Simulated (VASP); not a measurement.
```xyz
3
Lattice="2.1009 3.6181 -0.0075 2.1009 -3.6181 0.0075 0.0000 0.0093 -5.1886" Properties=species:S:1:pos:R:3 pbc="T T T"
Te     2.1009    -1.2864    -3.6836
Te     2.1009     1.2958    -1.5050
Au     0.0000     0.0000     0.0000
```

These are r2SCAN meta-GGA, VASP's PBE PAW potentials (set 64) (plane waves; VASP) values and carry that method's errors. Run with 400 eV cut-off, 10×10×7 Γ-centred mesh, tetrahedra with Blöchl corrections, potentials Te Au.

The cores are frozen, which limits the accuracy of field gradients.

Task: Give the principal components of the electric field gradient (V/Å²) and the asymmetry η at each nucleus. Order the components as |Vzz| ≥ |Vxx| ≥ |Vyy|, with η = (Vyy − Vxx)/Vzz.

Result: 
```
atom   Vxx   Vyy     Vzz     η
----  ----  ----  ------  ----
Te1   79.0   2.2   -81.3  0.94
Te2   79.0   2.2   -81.3  0.94
Au3   84.3  37.2  -121.5  0.39
```

The compound is Te2Au in an unmodulated C2/m cell (space group 12); real AuTe2 (calaverite) has an incommensurate modulation, which this cell leaves out. It was relaxed first.
